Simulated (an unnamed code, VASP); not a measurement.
# Zr2NO2: VASP beside the unnamed code, part 2 of 2

One calculation is typed for both programs; each brings its own data sets. How far apart do they land? The cell is taken from a series of runs on this material, whose earlier steps may have relaxed, scaled, displaced or heated it; both programs get it as it stands.

VASP 6.6.1 and the unnamed code.

So far: The structure; VASP: zone-centre phonons, PBEsol.

## Step 2: VASP: zone-centre phonons, PBEsol (continued)

Level of this step: PBEsol; plane waves and PAW (N, Zr_sv, O) (VASP).

Numbers of over 12 decimals in the logs are rounded to 6 here.

Parts of OUTCAR (step 2):

```text
ion  position               nearest neighbor table
   1  0.000  0.000  0.307-   3 2.30   3 2.30   3 2.30   2 2.30   2 2.30   2 2.30
   2  0.333  0.667  0.348-   4 2.10   4 2.10   4 2.10   1 2.30   1 2.30   1 2.30   3 3.27   3 3.27
                             3 3.27
   3  0.667  0.333  0.266-   5 2.10   5 2.10   5 2.10   1 2.30   1 2.30   1 2.30   2 3.27   2 3.27
                             2 3.27
   4  0.667  0.333  0.378-   2 2.10   2 2.10   2 2.10
   5  0.333  0.667  0.236-   3 2.10   3 2.10   3 2.10

  LATTYP: Found a hexagonal cell.
 ALAT       =     3.2294046487
 C/A-ratio  =    10.0947399122

 Subroutine GETGRP returns: Found 12 space group operations
 (whereof  6 operations were pure point group operations)

The static configuration has the point symmetry C_3v.
 The point group associated with its full space group is D_3d.

 Found     19 irreducible k-points:

   k-points           NKPTS =     19   k-points in BZ     NKDIM =     19   number of bands    NBANDS=     26

   dimension x,y,z NGX =    28 NGY =   28 NGZ =  270
   dimension x,y,z NGXF=    56 NGYF=   56 NGZF=  540

   ENCUT  =  600.0 eV  44.10 Ry    6.64 a.u.   6.45  6.45 65.11*2*pi/ulx,y,z

   NELECT =      41.0000    total number of electrons

 k-points in reciprocal lattice and weights: Automatic mesh
   0.00000000  0.00000000  0.00000000       0.007
   0.08333333  0.00000000  0.00000000       0.042
   0.16666667  0.00000000  0.00000000       0.042
   0.25000000  0.00000000  0.00000000       0.042
   0.33333333  0.00000000  0.00000000       0.042
   0.41666667 -0.00000000  0.00000000       0.042
   0.50000000  0.00000000  0.00000000       0.021
   0.08333333  0.08333333  0.00000000       0.042
   0.16666667  0.08333333  0.00000000       0.083
[...]
0.33333333  0.25000000  0.00000000       0.083
   0.33333333  0.33333333  0.00000000       0.014

 average (electrostatic) potential at core
       1 -71.3919       2 -86.2205       3 -86.2205       4 -78.0764       5 -78.0764

  Total        0.1517030      0.1517030      0.0217327      0.0000000     -0.0000000     -0.0000000
  in kB        0.8254894      0.8254894      0.1182583      0.0000000     -0.0000000     -0.0000000
  external PRESSURE =       0.5897457 kB  Pullay stress =       0.0000000 kB

  energy-cutoff  :      600.00
  volume of cell :      294.44
      direct lattice vectors                 reciprocal lattice vectors
     3.229404649  0.000000000  0.000000000     0.309654599  0.178779166  0.000000000
    -1.614702324  2.796746465  0.000000000     0.000000000  0.357558332  0.000000000
     0.000000000  0.000000000 32.600000000     0.000000000  0.000000000  0.030674847

 POSITION                                       TOTAL-FORCE (eV/Angst)
 -----------------------------------------------------------------------------------
      0.00000      0.00000     10.00000        -0.000000      0.000000     -0.000000
     -0.00000      1.86450     11.34158        -0.000000     -0.000000     -0.002044
      1.61470      0.93225      8.65842         0.000000      0.000000      0.002044
      1.61470      0.93225     12.31080        -0.000000      0.000000      0.033202
     -0.00000      1.86450      7.68920         0.000000     -0.000000     -0.033202
 -----------------------------------------------------------------------------------
    total drift:                                0.000000     -0.000000      0.000000

 Eigenvectors and eigenvalues of the dynamical matrix
 ----------------------------------------------------

   1 f  =   17.786584 THz   111.756402 2PiTHz  593.296573 cm-1    73.559367 meV
             X         Y         Z           dx          dy          dz
      0.000000  0.000000 10.000000    -0.000000    0.000000    0.839853
     -0.000000  1.864498 11.341585    -0.000000    0.000000   -0.276128
      1.614702  0.932249  8.658415    -0.000000    0.000000   -0.276128
      1.614702  0.932249 12.310803     0.000000   -0.000000    0.266603
     -0.000000  1.864498  7.689197     0.000000   -0.000000    0.266603

   2 f  =   16.009016 THz   100.587611 2PiTHz  534.003278 cm-1    66.207939 meV
             X         Y         Z           dx          dy          dz
      0.000000  0.000000 10.000000     0.000000    0.000000    0.000000
     -0.000000  1.864498 11.341585     0.000000    0.000000   -0.309404
      1.614702  0.932249  8.658415     0.000000    0.000000    0.309404
      1.614702  0.932249 12.310803    -0.000000   -0.000000    0.635822
     -0.000000  1.864498  7.689197    -0.000000    0.000000   -0.635822

   3 f  =   15.764698 THz    99.052516 2PiTHz  525.853706 cm-1    65.197521 meV
             X         Y         Z           dx          dy          dz
      0.000000  0.000000 10.000000     0.000000    0.000000   -0.483096
     -0.000000  1.864498 11.341585     0.000000    0.000000   -0.156266
      1.614702  0.932249  8.658415     0.000000    0.000000   -0.156266
      1.614702  0.932249 12.310803    -0.000000   -0.000000    0.599074
     -0.000000  1.864498  7.689197    -0.000000    0.000000    0.599074

   4 f  =   14.396966 THz    90.458804 2PiTHz  480.231086 cm-1    59.541039 meV
             X         Y         Z           dx          dy          dz
      0.000000  0.000000 10.000000    -0.469400   -0.776461    0.000000
     -0.000000  1.864498 11.341585     0.029075    0.048095   -0.000000
      1.614702  0.932249  8.658415     0.029075    0.048095    0.000000
      1.614702  0.932249 12.310803     0.151034    0.249833    0.000000
     -0.000000  1.864498  7.689197     0.151034    0.249833    0.000000

   5 f  =   14.396966 THz    90.458804 2PiTHz  480.231086 cm-1    59.541039 meV
             X         Y         Z           dx          dy          dz
      0.000000  0.000000 10.000000    -0.776461    0.469400   -0.000000
     -0.000000  1.864498 11.341585     0.048095   -0.029075   -0.000000
      1.614702  0.932249  8.658415     0.048095   -0.029075   -0.000000
      1.614702  0.932249 12.310803     0.249833   -0.151034    0.000000
     -0.000000  1.864498  7.689197     0.249833   -0.151034    0.000000

   6 f  =   11.326127 THz    71.164155 2PiTHz  377.798932 cm-1    46.841077 meV
             X         Y         Z           dx          dy          dz
      0.000000  0.000000 10.000000     0.174690    0.288958    0.000000
     -0.000000  1.864498 11.341585    -0.163654   -0.270703   -0.000000
      1.614702  0.932249  8.658415    -0.163654   -0.270703    0.000000
      1.614702  0.932249 12.310803     0.302966    0.501141    0.000000
     -0.000000  1.864498  7.689197     0.302966    0.501141    0.000000

   7 f  =   11.326127 THz    71.164155 2PiTHz  377.798932 cm-1    46.841077 meV
             X         Y         Z           dx          dy          dz
      0.000000  0.000000 10.000000     0.288958   -0.174690    0.000000
     -0.000000  1.864498 11.341585    -0.270703    0.163654   -0.000000
      1.614702  0.932249  8.658415    -0.270703    0.163654   -0.000000
      1.614702  0.932249 12.310803     0.501141   -0.302966   -0.000000
     -0.000000  1.864498  7.689197     0.501141   -0.302966    0.000000

   8 f  =    8.408464 THz    52.831935 2PiTHz  280.476156 cm-1    34.774596 meV
             X         Y         Z           dx          dy          dz
      0.000000  0.000000 10.000000    -0.000000    0.000000   -0.000000
     -0.000000  1.864498 11.341585    -0.025260   -0.041783    0.000000
      1.614702  0.932249  8.658415     0.025260    0.041783   -0.000000
      1.614702  0.932249 12.310803     0.364951    0.603678    0.000000
     -0.000000  1.864498  7.689197    -0.364951   -0.603678   -0.000000

   9 f  =    8.408464 THz    52.831935 2PiTHz  280.476156 cm-1    34.774596 meV
             X         Y         Z           dx          dy          dz
      0.000000  0.000000 10.000000    -0.000000    0.000000   -0.000000
     -0.000000  1.864498 11.341585     0.041783   -0.025260   -0.000000
      1.614702  0.932249  8.658415    -0.041783    0.025260    0.000000
      1.614702  0.932249 12.310803    -0.603678    0.364951   -0.000000
     -0.000000  1.864498  7.689197     0.603678   -0.364951    0.000000

  10 f  =    6.895307 THz    43.324490 2PiTHz  230.002677 cm-1    28.516685 meV
             X         Y         Z           dx          dy          dz
      0.000000  0.000000 10.000000     0.000000    0.000000    0.000000
     -0.000000  1.864498 11.341585     0.000000    0.000000   -0.635822
      1.614702  0.932249  8.658415     0.000000    0.000000    0.635822
      1.614702  0.932249 12.310803     0.000000    0.000000   -0.309404
     -0.000000  1.864498  7.689197    -0.000000   -0.000000    0.309404

  11 f  =    2.588843 THz    16.266178 2PiTHz   86.354496 cm-1    10.706588 meV
             X         Y         Z           dx          dy          dz
      0.000000  0.000000 10.000000    -0.000000   -0.000000   -0.000000
     -0.000000  1.864498 11.341585     0.364967    0.603668   -0.000000
      1.614702  0.932249  8.658415    -0.364967   -0.603668    0.000000
      1.614702  0.932249 12.310803     0.025261    0.041783   -0.000000
     -0.000000  1.864498  7.689197    -0.025261   -0.041783    0.000000

  12 f  =    2.588843 THz    16.266178 2PiTHz   86.354496 cm-1    10.706588 meV
             X         Y         Z           dx          dy          dz
      0.000000  0.000000 10.000000    -0.000000   -0.000000   -0.000000
     -0.000000  1.864498 11.341585    -0.603668    0.364967   -0.000000
      1.614702  0.932249  8.658415     0.603668   -0.364967   -0.000000
      1.614702  0.932249 12.310803    -0.041783    0.025261   -0.000000
     -0.000000  1.864498  7.689197     0.041783   -0.025261   -0.000000

  13 f/i=    0.000847 THz     0.005321 2PiTHz    0.028247 cm-1     0.003502 meV
             X         Y         Z           dx          dy          dz
      0.000000  0.000000 10.000000     0.000000   -0.000000   -0.247520
     -0.000000  1.864498 11.341585     0.000000   -0.000000   -0.631929
      1.614702  0.932249  8.658415     0.000000   -0.000000   -0.631929
      1.614702  0.932249 12.310803     0.000000   -0.000000   -0.264637
     -0.000000  1.864498  7.689197     0.000000   -0.000000   -0.264637

  14 f/i=    0.071917 THz     0.451866 2PiTHz    2.398886 cm-1     0.297424 meV
             X         Y         Z           dx          dy          dz
      0.000000  0.000000 10.000000    -0.211093    0.134903   -0.000000
     -0.000000  1.864498 11.341585    -0.530775    0.339200   -0.000000
      1.614702  0.932249  8.658415    -0.530775    0.339200   -0.000000
      1.614702  0.932249 12.310803    -0.225852    0.144335   -0.000000
     -0.000000  1.864498  7.689197    -0.225852    0.144335   -0.000000

  15 f/i=    0.071917 THz     0.451866 2PiTHz    2.398886 cm-1     0.297424 meV
             X         Y         Z           dx          dy          dz
      0.000000  0.000000 10.000000     0.134903    0.211093    0.000000
     -0.000000  1.864498 11.341585     0.339200    0.530775    0.000000
      1.614702  0.932249  8.658415     0.339200    0.530775    0.000000
      1.614702  0.932249 12.310803     0.144335    0.225852    0.000000
     -0.000000  1.864498  7.689197     0.144335    0.225852    0.000000

 ELASTIC MODULI CONTR FROM IONIC RELAXATION (kBar)
 Direction    XX          YY          ZZ          XY          YZ          ZX
 --------------------------------------------------------------------------------
 XX        -226.3021   -104.6652   -253.6310     -0.0000     69.5317      0.0000
 YY        -104.6652   -226.3021   -253.6310     -0.0000    -69.5317     -0.0000
 ZZ        -253.6310   -253.6310   -595.3197     -0.0000     -0.0000      0.0000
 XY          -0.0000     -0.0000     -0.0000    -60.8185     -0.0000     78.6553
 YZ          69.5317    -69.5317     -0.0000     -0.0000   -235.1414     -0.0000
 ZX           0.0000     -0.0000      0.0000     78.6553     -0.0000   -292.5830
 --------------------------------------------------------------------------------
```

This run has no spin polarisation. Its electron count is odd, so without a moment it is a metal by construction.

## Step 3: unnamed code: zone-centre phonons, PBEsol

The unnamed code runs on its default PAW (the set named soft_2) files.

The same cell, functional, mesh and smearing now go to the unnamed code, which takes its cutoff from its data sets.

input.yaml

```yaml
crystal:
  lattice:
    - [3.2294046487, 0.0, 0.0]
    - [-1.6147023243, 2.7967464649, 0.0]
    - [0.0, 0.0, 32.6]
  atoms:
    - { symbol: "N", position: [0.0, 0.0, 0.3067484663] }
    - { symbol: Zr, position: [0.3333333333, 0.6666666667, 0.3479013734] }
    - { symbol: Zr, position: [0.6666666667, 0.3333333333, 0.2655955591] }
    - { symbol: O, position: [0.6666666667, 0.3333333333, 0.3776319884] }
    - { symbol: O, position: [0.3333333333, 0.6666666667, 0.2358649442] }
  periodic: [true, true, false]
kpoints:
  mp_grid: { grid: [12, 12, 1] }
hamiltonian:
  xc: pbesol
scf:
  occupations: { method: methfessel_paxton, width: 0.15 }
output:
  eigenvalues: true
phonons:
  method: dfpt
```

Command:

```bash
$ dft run input.yaml --threads 8 --pin off --max-ram 14336MiB --backend cpu --events-out ev --progress --plain --runs-dir out
```

Output:

```text
Warning: crystal.symmetry: narrowed to the stabiliser of the run's FFT grids — unitary ops 12 → 6. A phonons.method: dfpt run fills in the rows of the dynamical matrix that it does not solve by its symmetry operations, which is exact only for operations that map its FFT grids onto themselves: filled in by any other, the frequencies could depend on the order in which like atoms are typed, or, by more than the grids' own error, on where the crystal sits among the grids' points. Excluded: 6 operations. The run can therefore solve more perturbations, solve them on more k-points, or both, and cost more. [rest of the remark cut]
Engine: dft, aarch64-unknown-linux-gnu
Pseudopotentials: kind: paw
Pseudopotential: N, paw, valence charge 5, recommended cutoff 420 eV (normal), N.paw
Pseudopotential: Zr, paw, valence charge 12, recommended cutoff 420 eV (normal), Zr.paw
Pseudopotential: O, paw, valence charge 6, recommended cutoff 420 eV (normal), O.paw
Functional definition: PBEsol
  exchange = pbesol_x
  correlation = pbesol_c
Crystal: 5 atoms, lattice volume = 294.438 Å³
Basis set: ecut = 420 eV, 5845 PW (Γ), exchange–correlation on 48×48×450 points (8 copies of the dense FFT grid, shifted against one another)
Bands: 26, of which v1, the nominal top of the filled ones, is band 21 counted from 1 (20 counted from 0)
Symmetry: 12 space group operations
k-points: 43 of 144 (irreducible under 2 space group operations, time reversal used)
Non-local potential: N, projectors of the file, l = 0: 2, l = 1: 2, l = 2: 1
Non-local potential: Zr, projectors of the file, l = 0: 3, l = 1: 2, l = 2: 2, l = 3: 2
Non-local potential: O, projectors of the file, l = 0: 2, l = 1: 2, l = 2: 1
PAW form: soft (Blöchl's): semilocal exchange-correlation on the pseudo side does not see the compensation charge
PAW frozen core: N, regenerated for the run's functional, and the local potential with it (the file was generated under x = pbe(κ = 0.804, μ = 0.219515), c = pbe(β = 0.066725))
PAW frozen core: Zr, regenerated for the run's functional, and the local potential with it (the file was generated under x = pbe(κ = 0.804, μ = 0.219515), c = pbe(β = 0.066725))
PAW frozen core: O, regenerated for the run's functional, and the local potential with it (the file was generated under x = pbe(κ = 0.804, μ = 0.219515), c = pbe(β = 0.066725))
PAW one-centre angular grid: N, 110 points (default); XC on 64 Gauss nodes
PAW one-centre angular grid: Zr, 590 points (default); XC on 64 Gauss nodes
PAW one-centre angular grid: O, 110 points (default); XC on 64 Gauss nodes
Initial density: superposition of atomic densities (neutral atoms: chi_scale 0, normalization atom), corrected by the library's trained network
Initial wavefunctions: pseudopotential atomic-orbital guess
Functional: x = pbesol(κ = 0.804, μ = 0.123457), c = pbesol(β = 0.046)
SCF iter   1: F=—  HF=-9765.535528 eV  |F-HF|=—  |Δ(HF+E_count)|=         —  Δρ=7.28e-3  dr2=1.55e-1  ethr=1.77e-3  ⟨swp⟩=11.3  Hψ=8033  notcnv=0
preconditioner: auto → LDOS  [metal: Δε(μ)=0.095 eV  Ē_g=10.080 eV  σ=0.150 eV  W_gap=0.49  n_scr=20 (ndim 8)  ℏωp=10.8 eV  f_vac=0.767  D(μ)=2.55/eV (n_scr^D=12)  β→1.0]
SCF iter   2: F=—  HF=-9765.513695 eV  |F-HF|=—  |Δ(HF+E_count)|=   2.18e-2  S|Δr|=    0.00e0  Δρ=4.52e-3  dr2=4.81e-2  ethr=3.77e-4  ⟨swp⟩=2.7  Hψ=2409  notcnv=0  defer=24
SCF iter   3: F=—  HF=-9765.504652 eV  |F-HF|=—  |Δ(HF+E_count)|=   9.04e-3  S|Δr|=    0.00e0  Δρ=7.25e-4  dr2=2.04e-3  ethr=1.17e-4  ⟨swp⟩=2.8  Hψ=2026  notcnv=0  defer=24
SCF iter   4: F=—  HF=-9765.504512 eV  |F-HF|=—  |Δ(HF+E_count)|=   1.40e-4  S|Δr|=    0.00e0  Δρ=1.54e-4  dr2=1.16e-4  ethr=4.97e-6  ⟨swp⟩=3.6  Hψ=2457  notcnv=0  defer=24
SCF iter   5: F=—  HF=-9765.504528 eV  |F-HF|=—  |Δ(HF+E_count)|=   1.57e-5  S|Δr|=    0.00e0  Δρ=3.12e-5  dr2=4.36e-6  ethr=2.83e-7  ⟨swp⟩=3.5  Hψ=2394  notcnv=0  defer=24
SCF iter   6: F=—  HF=-9765.504530 eV  |F-HF|=—  |Δ(HF+E_count)|=   2.40e-6  S|Δr|=    0.00e0  Δρ=8.77e-6  dr2=2.56e-7  ethr=1.06e-8  ⟨swp⟩=3.7  Hψ=2524  notcnv=0  defer=24
SCF iter   7: F=—  HF=-9765.504361 eV  |F-HF|=—  |Δ(HF+E_count)|=   1.70e-4  S|Δr|=    0.00e0  Δρ=1.67e-6  dr2=1.03e-8  ethr=6.23e-10  ⟨swp⟩=3.8  Hψ=2791  notcnv=0  defer=5
SCF iter   8: F=—  HF=-9765.504361 eV  |F-HF|=—  |Δ(HF+E_count)|=   8.64e-8  S|Δr|=    0.00e0  Δρ=3.91e-7  dr2=3.17e-10  ethr=2.51e-11  ⟨swp⟩=3.7  Hψ=2480  notcnv=0  defer=5
SCF iter   9: F=—  HF=-9765.504361 eV  |F-HF|=—  |Δ(HF+E_count)|=   5.69e-9  S|Δr|=    0.00e0  Δρ=1.37e-7  dr2=4.83e-11  ethr=1.00e-12  ⟨swp⟩=3.2  Hψ=2510  notcnv=0  defer=5
SCF iter  10: F=-9765.504361 eV  HF=-9765.504361 eV  |F-HF|=9.09e-12  |Δ(HF+E_count)|=  2.67e-10  S|Δr|=    0.00e0  Δρ=2.53e-8  dr2=1.08e-12  ethr=1.00e-12  ⟨swp⟩=19.5  Hψ=9556  notcnv=0
SCF 1 converged in 10 iterations: F = -9765.504361 eV  dr2 = 1.08e-12
  greatest PAW one-centre occupation: 0.996 electrons in one spin orbital (limit 2), on the Zr atom at site 2 (counted from 0), in its partial waves of l = 0
DFPT response loops at Γ: preconditioner auto → none (partly filled bands, converged f_vac=0.769); β = 0.50; Broyden in place of MSR1
SCF converged after 10 iterations
Stability not checked: this state was not tested for a lower state beside it, because cold or Methfessel-Paxton smearing, or corrected tetrahedra, fill the levels in a way that the test cannot read (fill_not_monotonic; see scf.lower_state_search)
Free energy (F): -9765.504361 eV
Harris-Foulkes:  -9765.504361 eV  (|F-HF|=9.09e-12)
Internal energy: -9765.498651 eV  (E = F + TS)
E sigma→0 (E₀):  -9765.502933 eV
Entropy (-TS):   -0.005709 eV (-1.142 meV/atom)
Fermi energy:    -4.773671 eV
--- Per-component energies (eV) ---
  E_band       = -929.254606
  E_kinetic    = 1152.723527
  E_local      = -106517.540814  (includes V_loc(G=0)·N_el)
  E_nonlocal   = 299.087617
  E_hartree    = 52517.989155
  E_xc         = -530.164559
  E_vxc        = -648.889181  (∫ρ·V_xc dr)
  E_paw        = -6225.094736  (= ΣΔE_a)
  E_vpaw       = -250.619060  (= ΣTr[D̂ρ^β])
  E_aug_tail   = 0.005048  (compensation charges beyond the density's cutoff)
  E_ewald      = 49537.065995
  E_core_change = 0.430116  (= ΣΔE_core)
  E_smearing   = -0.005709  (= −TS)
  E_closure    = 0.000000  (closes the sum)
  Σ components = -9765.504361   (vs F -9765.504361, Δ=0.00e0)
--- Band table (eV; the first three rows and the last of 43) ---
  k-point 0: bands = [... 17 lower, -8.3286, -7.8535, -7.8535, -4.3240, -4.3240, -3.9756, -2.6433, -2.6433, ... 1 higher]
  k-point 1: bands = [... 17 lower, -8.2807, -8.1488, -8.0118, -4.3971, -4.0949, -3.9662, -2.6036, -2.4873, ... 1 higher]
  k-point 2: bands = [... 17 lower, -9.0656, -8.3309, -8.0137, -4.7807, -3.6368, -3.5938, -2.3962, -2.2683, ... 1 higher]
  k-point 42: bands = [... 17 lower, -9.3175, -8.7742, -8.7708, -4.3304, -3.5686, -2.5234, -2.2700, -1.5738, ... 1 higher]
--- Phonons (Γ-DFPT): 10 representative perturbations + reference, on 43 of 144 k-points (Σ response iterations 55) ---
  ASR residual: 5.201e-5 → 0.000e0 eV/Å²; symmetrization residual: 9.496e-6 eV/Å²
  The last average, over the group as it would stand without the narrowing to the FFT grids, took up to 1.714e-6 eV/Å² of the zone centre's force constants
  ASR residual per site (eV/Å²): 5.20e-5 8.45e-6 7.31e-6 1.11e-5 1.07e-5
  Γ frequencies (cm⁻¹): 0.00 0.00 0.00 78.83 78.83 229.57 274.90 274.90 372.36 372.36 477.96 477.96 525.17 532.90 592.01
  non-analytic LO–TO correction: not included (Born effective charges unavailable; polar crystals: no LO–TO splitting at Γ)
```

It took 82 s on 8 threads of Arm Neoverse V2, shared host.

## Step 4: Side by side

Known differences besides the potentials themselves: the unnamed code cuts the interaction across the vacuum, VASP repeats the sheet without a dipole correction; the cutoff is 420 eV in the unnamed code and 600 eV in VASP; the unnamed code makes its cores anew for this functional, VASP keeps those of its PBE data sets. Total energies have different zeros and are not compared.

Both answers:

```tsv
quantity	unnamed code	VASP	difference
optical mode 1 to 2 (cm⁻¹)	78.8	86.4	-8.71 %
optical mode 3 (cm⁻¹)	229.6	230.0	-0.19 %
optical mode 4 to 5 (cm⁻¹)	274.9	280.5	-1.99 %
optical mode 6 to 7 (cm⁻¹)	372.4	377.8	-1.44 %
optical mode 8 to 9 (cm⁻¹)	478.0	480.2	-0.47 %
optical mode 10 (cm⁻¹)	525.2	525.9	-0.13 %
optical mode 11 (cm⁻¹)	532.9	534.0	-0.21 %
optical mode 12 (cm⁻¹)	592.0	593.3	-0.22 %
```

Modes are paired by rising frequency, not by their patterns, so a pair may set unlike modes beside each other; they are those without the splitting of longitudinal modes. Where the cell holds vacuum, a pressure given here is an average over it and none of the material.

## Step 5: Outcome

| Item | Value |
| --- | --- |
| r.m.s. difference of the optical zone-centre modes, each program's sorted by frequency (zone-centre phonons, PBEsol) | 4.6 cm⁻¹ |
| difference in optical mode 1 to 2 (zone-centre phonons, PBEsol) | -8.7 % |

What this shows: The r.m.s. difference of the optical zone-centre modes, each program's sorted by frequency is 4.6 cm⁻¹ (zone-centre phonons, PBEsol). Among the rows given in per cent, the largest difference of the zone-centre phonons, PBEsol pair is in optical mode 1 to 2, -8.7 %. How closely two codes agree says nothing of how well the functional describes the real material.

[Lines on the potential files, build, host, timing and source positions are cut from VASP's logs without a mark.]

[Logs are printed without paths, hosts, clocks, repeated set-up lines and the standing remarks that a program may print on its own settings, such as how far it seeks lower states.]

[Hosts, paths, dates, database ids (printed as entryN), source tags and the programs' standing remarks are cut or masked in the printed files.]

[VASP runs that did not converge can be left out without a line of their own.]
